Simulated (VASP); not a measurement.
# AlGaP2 (an interface model) in VASP: further runs

The runs below take AlGaP2 (an interface model) through relaxation of cell and atoms, electrostatic potential, with LDA.

Program: VASP 6.6.1. These are calculated values, not measurements. Logs are shortened: lines on timing, memory, paths and dates and some standing lists are left out, and cuts for length are marked.

## (1) The structure

The cell holds a interface, 32 atoms: a = 3.862 Å, b = 5.462 Å, c = 30.900 Å, α = 90.00°, β = 90.00°, γ = 90.00°.

## (2) Relaxation of cell and atoms, LDA

INCAR

```
SYSTEM = AlGaP2
ALGO = Normal ; EDIFF = 1E-7
EDIFFG = -0.02 ; ENCUT = 600
IBRION = 2 ; ISIF = 3
ISMEAR = 0 ; KPAR = 8
LASPH = .True. ; LATTICE_CONSTRAINTS = .FALSE. .FALSE. .TRUE.
LCHARG = .False. ; LREAL = .False.
LWAVE = .False. ; NELM = 60
NSW = 60 ; PREC = Accurate
SIGMA = 0.05
```

KPOINTS

```
k-points
0
Gamma
  6 4 1
  0 0 0
```

POSCAR

```
AlGaP2
1.0
    3.8624266839      0.0000000000      0.0000000000
    0.0000000000      5.4622962000      0.0000000000
    0.0000000000      0.0000000000     30.8995691398
Al P Ga
8 16 8
Direct
    0.0000000000      0.0000000000      0.0000000000
    0.5000000000      0.5000000000      0.0627686207
    0.0000000000      0.0000000000      0.1255372413
    0.5000000000      0.5000000000      0.1883058620
    0.0000000000      0.0000000000      0.2510744826
    0.5000000000      0.5000000000      0.3138431033
    0.0000000000      0.0000000000      0.3766117239
    0.5000000000      0.5000000000      0.4393803446
    0.0000000000      0.2500000000      0.0627686207
    0.5000000000      0.7500000000      0.0000000000
    0.0000000000      0.2500000000      0.1883058620
    0.5000000000      0.7500000000      0.1255372413
    0.0000000000      0.2500000000      0.3138431033
    0.5000000000      0.7500000000      0.2510744826
    0.0000000000      0.2500000000      0.4393803446
    0.5000000000      0.7500000000      0.3766117239
    0.0000000000      0.2500000000      0.5643803446
    0.5000000000      0.7500000000      0.5021489652
    0.0000000000      0.2500000000      0.6888431033
    0.5000000000      0.7500000000      0.6266117239
    0.0000000000      0.2500000000      0.8133058620
    0.5000000000      0.7500000000      0.7510744826
    0.0000000000      0.2500000000      0.9377686207
    0.5000000000      0.7500000000      0.8755372413
    0.0000000000      0.0000000000      0.5021489652
    0.5000000000      0.5000000000      0.5643803446
    0.0000000000      0.0000000000      0.6266117239
    0.5000000000      0.5000000000      0.6888431033
    0.0000000000      0.0000000000      0.7510744826
    0.5000000000      0.5000000000      0.8133058620
    0.0000000000      0.0000000000      0.8755372413
    0.5000000000      0.5000000000      0.9377686207
```

Potentials or basis: VASP PAW LDA potentials, release 64 (Al, P, Ga_d).

On the command line:

```sh
cat potpaw_LDA.64/Al/POTCAR potpaw_LDA.64/P/POTCAR potpaw_LDA.64/Ga_d/POTCAR > POTCAR
mpirun -np 8 vasp_std > vasp.out
```

OUTCAR:

```text
SYSTEM = AlGaP2
   EDIFF = 1E-7
   EDIFFG = -0.02
   ENCUT = 600
   IBRION = 2
   ISIF = 3
   ISMEAR = 0
   LASPH = .True.
   LREAL = .False.
   NELM = 60
   NSW = 60
   PREC = Accurate

 ion  position               nearest neighbor table
   1  0.000  0.000  0.000-  23 2.36  10 2.37  10 2.37   9 2.37
   2  0.500  0.500  0.063-   9 2.37   9 2.37  12 2.37  10 2.37
   3  0.000  0.000  0.126-  12 2.37  12 2.37   9 2.37  11 2.37
   4  0.500  0.500  0.188-  11 2.37  11 2.37  14 2.37  12 2.37
   5  0.000  0.000  0.251-  14 2.37  14 2.37  11 2.37  13 2.37
   6  0.500  0.500  0.314-  13 2.37  13 2.37  16 2.37  14 2.37
[... 24 lines left out ...]
  31  0.000  0.000  0.876-  21 2.36  23 2.36  24 2.37  24 2.37
  32  0.500  0.500  0.938-  10 2.36  24 2.36  23 2.37  23 2.37

  LATTYP: Found a simple orthorhombic cell.
 ALAT       =     3.8624266839
 B/A-ratio  =     1.4142135624
 C/A-ratio  =     8.0000403033

  Lattice vectors:

 A1 = (   3.8624266839,   0.0000000000,   0.0000000000)
 A2 = (   0.0000000000,   5.4622962000,   0.0000000000)
 A3 = (   0.0000000000,   0.0000000000,  30.8995691398)

Analysis of symmetry for initial positions (statically):
=====================================================================
 Subroutine PRICEL returns:
 Original cell was already a primitive cell.

 Routine SETGRP: Setting up the symmetry group for a
 simple orthorhombic supercell.

 Subroutine GETGRP returns: Found  2 space group operations
 (whereof  2 operations were pure point group operations)
 out of a pool of  8 trial point group operations.

The static configuration has the point symmetry C_1h.

Analysis of symmetry for dynamics (positions and initial velocities):
=====================================================================
 Subroutine PRICEL returns:
 Original cell was already a primitive cell.

 Routine SETGRP: Setting up the symmetry group for a
 simple orthorhombic supercell.

 Subroutine GETGRP returns: Found  2 space group operations
 (whereof  2 operations were pure point group operations)
 out of a pool of  8 trial point group operations.

The dynamic configuration has the point symmetry C_1h.

 Subroutine INISYM returns: Found  2 space group operations
 (whereof  2 operations are pure point group operations),
 and found     1 'primitive' translations

----------------------------------------------------------------------------------------

                                     Primitive cell

  volume of cell :     651.9104

  direct lattice vectors                    reciprocal lattice vectors
     3.862426684  0.000000000  0.000000000     0.258904591  0.000000000  0.000000000
     0.000000000  5.462296200  0.000000000     0.000000000  0.183073192  0.000000000
     0.000000000  0.000000000 30.899569140     0.000000000  0.000000000  0.032362911

  length of vectors
     3.862426684  5.462296200 30.899569140     0.258904591  0.183073192  0.032362911

  position of ions in fractional coordinates (direct lattice)
     0.000000000  0.000000000  0.000000000
     0.500000000  0.500000000  0.062768621
     0.000000000  0.000000000  0.125537241
     0.500000000  0.500000000  0.188305862
     0.000000000  0.000000000  0.251074483
     0.500000000  0.500000000  0.313843103
[... 24 lines left out ...]
     0.000000000  0.000000000  0.875537241
     0.500000000  0.500000000  0.937768621

  ion indices of the primitive-cell ions
   primitive index   ion index
                 1           1
                 2           2
                 3           3
                 4           4
                 5           5
                 6           6
[... 24 lines left out ...]
                31          31
                32          32

----------------------------------------------------------------------------------------

 KPOINTS: k-points

Automatic generation of k-mesh.
 Grid dimensions read from file:
 generate k-points for:    6    4    1

 Generating k-lattice:

  Cartesian coordinates                     Fractional coordinates (reciprocal lattice)
     0.043150765  0.000000000  0.000000000     0.166666667  0.000000000  0.000000000
     0.000000000  0.045768298  0.000000000     0.000000000  0.250000000  0.000000000
     0.000000000  0.000000000  0.032362911     0.000000000  0.000000000  1.000000000

  Length of vectors
     0.043150765  0.045768298  0.032362911

  Shift w.r.t. Gamma in fractional coordinates (k-lattice)
     0.000000000  0.000000000  0.000000000

 Subroutine IBZKPT returns following result:
 ===========================================

 Found     12 irreducible k-points:

 Following reciprocal coordinates:
            Coordinates               Weight
  0.000000  0.000000  0.000000      1.000000
  0.166667  0.000000  0.000000      2.000000
  0.333333  0.000000  0.000000      2.000000
  0.500000  0.000000  0.000000      1.000000
  0.000000  0.250000  0.000000      2.000000
  0.166667  0.250000  0.000000      4.000000
  0.333333  0.250000  0.000000      4.000000
  0.500000  0.250000  0.000000      2.000000
  0.000000  0.500000  0.000000      1.000000
  0.166667  0.500000  0.000000      2.000000
  0.333333  0.500000  0.000000      2.000000
  0.500000  0.500000  0.000000      1.000000
   k-points           NKPTS =     12   k-points in BZ     NKDIM =     12   number of bands    NBANDS=    124
   number of dos      NEDOS =    301   number of ions     NIONS =     32
   total plane-waves  NPLWV = 384000
   dimension x,y,z NGX =    32 NGY =   48 NGZ =  250
   dimension x,y,z NGXF=    64 NGYF=   96 NGZF=  500
   ions per type =               8  16   8
   NGX,Y,Z   is equivalent  to a cutoff of  13.77, 14.61, 13.45 a.u.
   NGXF,Y,Z  is equivalent  to a cutoff of  27.55, 29.22, 26.90 a.u.
 SYSTEM =  AlGaP2
   PREC   = accura    normal or accurate (medium, high low for compatibility)
   ISTART =      0    job   : 0-new  1-cont  2-samecut
   ICHARG =      2    charge: 1-file 2-atom 10-const
   ISPIN  =      1    spin polarized calculation?
   LNONCOLLINEAR =      F non collinear calculations
   LSORBIT =      F    spin-orbit coupling
   LASPH  =      T    aspherical Exc in radial PAW
   ENCUT  =  600.0 eV  44.10 Ry    6.64 a.u.   7.71 10.91 61.71*2*pi/ulx,y,z
   NELM   =     60;   NELMIN=  2; NELMDL= -5     # of ELM steps
   EDIFF  = 0.1E-06   stopping-criterion for ELM
   LREAL  =      F    real-space projection
   EDIFFG = -.2E-01   stopping-criterion for IOM
   NSW    =     60    number of steps for IOM
   IBRION =      2    ionic relax: 0-MD 1-quasi-New 2-CG
   NFREE  =      1    steps in history (QN), initial steepest desc. (CG)
   ISIF   =      3    stress and relaxation
   ISYM   =      2    0-nonsym 1-usesym 2-fastsym
   POTIM  = 0.5000    time-step for ionic-motion
   TEBEG  =    0.0;   TEEND  =   0.0 temperature during run
   PSTRESS=    0.0 pullay stress
   NELECT =     208.0000    total number of electrons
   NUPDOWN=      -1.0000    fix difference up-down
   EMIN   =  10.00;   EMAX   =-10.00  energy-range for DOS
   EFERMI =   0.00;   METHOD = LEGACY
   ISMEAR =     0;   SIGMA  =   0.05  broadening in eV -4-tet -1-fermi 0-gaus
   EFERMI_NEDOS =   21; number of points for ismear=-14 and -15
   IALGO  =     38    algorithm
   IMIX   =      4    mixing-type and parameters
     AMIX     =   0.40;   BMIX     =  1.00
     AMIX_MAG =   1.60;   BMIX_MAG =  1.00
  volume/ion in A,a.u.               =      20.37       137.48
  Fermi-wavevector in a.u.,A,eV,Ry     =   1.118665  2.113970 17.026479  1.251411
  Thomas-Fermi vector in A             =   2.255298
   LORBIT       =      0    0 simple, 1 ext, 2 COOP (PROOUT), +10 PAW based schemes
   GGA     = CA    functional components
   LHFCALC =     F    Hartree Fock is set to
   AEXX    =    0.0000 exact exchange contribution
   IVDW    =     0    specifies the selected vdW correction
   LEPSILON=     F    determine dielectric tensor
   LRPA    =     F    only Hartree local field effects (RPA)
 conjugate gradient relaxation of ions
 non-spin polarized calculation
 Gauss-broadening in eV      SIGMA  =   0.05
  energy-cutoff  :      600.00
  volume of cell :      651.91
 maximum number of plane-waves:     21840
 NGX is ok and might be reduce to    32
   NGX = 15   NGY = 21   NGZ =123

--------------------------------------- Ionic step        1  -------------------------------------------

 number of electron     208.0000049 magnetization

 Free energy of the ion-electron system (eV)
  ---------------------------------------------------
  ext. energy  EPLUGINS =         0.00000000
  ---------------------------------------------------
  free energy    TOTEN  =      -174.73474722 eV

  energy without entropy =     -174.73474722  energy(sigma->0) =     -174.73474722

------------------------ aborting loop because EDIFF is reached ----------------------------------------

  FORCE on cell =-STRESS in cart. coord.  units (eV):
  Direction    XX          YY          ZZ          XY          YZ          ZX
  --------------------------------------------------------------------------------------
  -------------------------------------------------------------------------------------
  Total       -8.8427762     -9.3308494     -9.0910557      0.0000000     -0.0010532      0.0000000
  in kB      -21.7325806    -22.9321008    -22.3427683      0.0000000     -0.0025883      0.0000000
  external PRESSURE =     -22.3358165 kB  Pullay stress =       0.0000000 kB
[... 381 lines left out ...]
  energy  without entropy=     -174.7995922596  energy(sigma->0) =     -174.79959226

--------------------------------------- Ionic step        7  -------------------------------------------

 number of electron     208.0000042 magnetization

 Free energy of the ion-electron system (eV)
  ---------------------------------------------------
  ext. energy  EPLUGINS =         0.00000000
  ---------------------------------------------------
  free energy    TOTEN  =      -174.79969986 eV

  energy without entropy =     -174.79969986  energy(sigma->0) =     -174.79969986

 E-fermi :   4.9640     XC(G=0):  -9.8469

 val. band max:        4.7331216392   @ k =   0.0000   0.0000   0.0000
 cond. band min:       5.8999152812   @ k =   0.5000   0.0000   0.0000
 fundamental gap:      1.1667936420
 Fermi energy:         4.9640219161

 k-point     1 :       0.0000    0.0000    0.0000
  band No.  band energies     occupation
      1     -10.0139      2.00000
      2     -10.0064      2.00000
      3      -9.9940      2.00000
      4      -9.9800      2.00000
      5      -9.9633      2.00000
      6      -9.9483      2.00000
[... 1417 lines left out ...]
    115       8.3830      0.00000
    116       8.3839      0.00000
 [bands above 116 left out]

------------------------ aborting loop because EDIFF is reached ----------------------------------------

  FORCE on cell =-STRESS in cart. coord.  units (eV):
  Direction    XX          YY          ZZ          XY          YZ          ZX
  --------------------------------------------------------------------------------------
  -------------------------------------------------------------------------------------
  Total       -7.1369428     -5.9594255      0.0064273      0.0000000      0.0037457      0.0000000
  in kB      -17.7849693    -14.8506444      0.0160166      0.0000000      0.0093342      0.0000000
  external PRESSURE =     -10.8731990 kB  Pullay stress =       0.0000000 kB
[... 47 lines left out ...]
  FREE ENERGIE OF THE ION-ELECTRON SYSTEM (eV)
  ---------------------------------------------------
  free  energy   TOTEN  =      -174.7996998603 eV

  energy  without entropy=     -174.7996998603  energy(sigma->0) =     -174.79969986

 reached required accuracy - stopping structural energy minimisation
```

Wall time 24 min (8 MPI ranks of Intel Xeon 6975P-C (Granite Rapids), shared host); peak memory 1.2 GiB.

Results:

```
Free energy                            : -174.7997 eV
Relaxed volume                         : 20.09 Å³/atom
Relaxed cell                           : a = 3.862 Å, b = 5.462 Å, c = 30.474 Å, α = 90.00°, β = 90.00°, γ = 90.00°
Space group after relaxing (to 0.05 Å) : Pmn2_1 (No. 31)
Energy gained by relaxing              : 2.0 meV/atom
Ionic steps                            : 7
Pressure after relaxing                : -1.1 GPa
Largest force after relaxing           : 0.015 eV/Å
Band gap on the k mesh                 : 1.17 eV, indirect (least direct gap 1.18 eV)
```

Forces in eV/Å, atoms in the order of the input:
```
Al   0.000 -0.002 -0.003
Al   0.000 -0.003  0.002
Al   0.000 -0.002  0.003
Al   0.000 -0.001  0.000
Al   0.000 -0.001  0.003
Al   0.000  0.000  0.002
Al   0.000 -0.002  0.009
Al   0.000 -0.005  0.011
P    0.000 -0.001  0.002
P    0.000 -0.005 -0.007
P    0.000  0.002  0.002
P    0.000  0.002  0.000
P    0.000  0.000  0.006
P    0.000  0.002  0.000
P    0.000 -0.001  0.012
P    0.000 -0.003  0.009
P    0.000  0.005  0.000
P    0.000  0.006  0.003
P    0.000  0.000 -0.003
P    0.000  0.000 -0.001
P    0.000  0.002 -0.005
P    0.000  0.000  0.000
P    0.000  0.002 -0.009
P    0.000  0.007 -0.012
Ga   0.000 -0.002  0.009
Ga   0.000  0.003 -0.003
Ga   0.000  0.000 -0.003
Ga   0.000 -0.001  0.000
Ga   0.000 -0.002 -0.003
Ga   0.000 -0.002 -0.002
Ga   0.000  0.002 -0.006
Ga   0.000  0.001 -0.015
```

Stress tensor (GPa, compression positive):
```
-1.78  0.00  0.00
 0.00 -1.49  0.00
 0.00  0.00  0.00
```

The path:
```csv
step,energy change (eV),largest force (eV/Å),pressure (GPa),volume (Å³)
1,0.0000,0.0988,-2.23,651.91
2,-0.0553,0.1260,-1.08,642.98
3,-0.0565,0.1204,-1.22,644.06
4,-0.0646,0.0281,-1.12,643.15
5,-0.0648,0.0218,-1.09,642.95
6,-0.0648,0.0215,-1.10,642.97
7,-0.0650,0.0152,-1.09,642.94
```

Final structure:
```cif
data_structure
_symmetry_space_group_name_H-M 'P 1'
_symmetry_Int_Tables_number 1
_cell_length_a 3.8624
_cell_length_b 5.4623
_cell_length_c 30.4743
_cell_angle_alpha 90.000
_cell_angle_beta 90.000
_cell_angle_gamma 90.000
_cell_volume 642.94
loop_
_atom_site_label
_atom_site_type_symbol
_atom_site_fract_x
_atom_site_fract_y
_atom_site_fract_z
_atom_site_occupancy
Al1 Al 0.00000 0.99888 0.00008 1
Al2 Al 0.50000 0.49922 0.06277 1
Al3 Al 0.00000 0.99929 0.12555 1
Al4 Al 0.50000 0.49928 0.18831 1
Al5 Al 0.00000 0.99928 0.25108 1
Al6 Al 0.50000 0.49930 0.31384 1
Al7 Al 0.00000 0.99933 0.37667 1
Al8 Al 0.50000 0.49908 0.43948 1
P1 P 0.00000 0.25069 0.06280 1
P2 P 0.50000 0.75049 0.00003 1
P3 P 0.00000 0.25073 0.18831 1
P4 P 0.50000 0.75078 0.12553 1
P5 P 0.00000 0.25078 0.31386 1
P6 P 0.50000 0.75073 0.25107 1
P7 P 0.00000 0.25024 0.43954 1
P8 P 0.50000 0.75062 0.37663 1
P9 P 0.00000 0.25133 0.56435 1
P10 P 0.50000 0.75156 0.50211 1
P11 P 0.00000 0.25119 0.68883 1
P12 P 0.50000 0.75114 0.62662 1
P13 P 0.00000 0.25113 0.81328 1
P14 P 0.50000 0.75119 0.75108 1
P15 P 0.00000 0.25183 0.93762 1
P16 P 0.50000 0.75139 0.87551 1
Ga1 Ga 0.00000 0.99900 0.50215 1
Ga2 Ga 0.50000 0.49887 0.56438 1
Ga3 Ga 0.00000 0.99876 0.62659 1
Ga4 Ga 0.50000 0.49879 0.68884 1
Ga5 Ga 0.00000 0.99880 0.75107 1
Ga6 Ga 0.50000 0.49875 0.81331 1
Ga7 Ga 0.00000 0.99877 0.87548 1
Ga8 Ga 0.50000 0.49878 0.93760 1
```

Levels at points of the mesh, in eV from the valence-band top:
```
           k point  band 101  band 102  band 103  band 104  band 105  band 106  band 107  band 108
(0.00, 0.00, 0.00)     -0.13     -0.09     -0.04      0.00      1.18      1.52      1.61      1.92
(0.50, 0.00, 0.00)     -1.69     -1.69     -1.10     -1.10      1.17      1.17      1.61      1.61
(0.00, 0.50, 0.00)     -1.14     -1.14     -1.11     -1.11      1.72      1.72      2.12      2.12
(0.50, 0.50, 0.00)     -1.12     -1.12     -1.02     -1.02      1.95      1.95      2.68      2.68
```

(Part 1 of 2 ends here.)
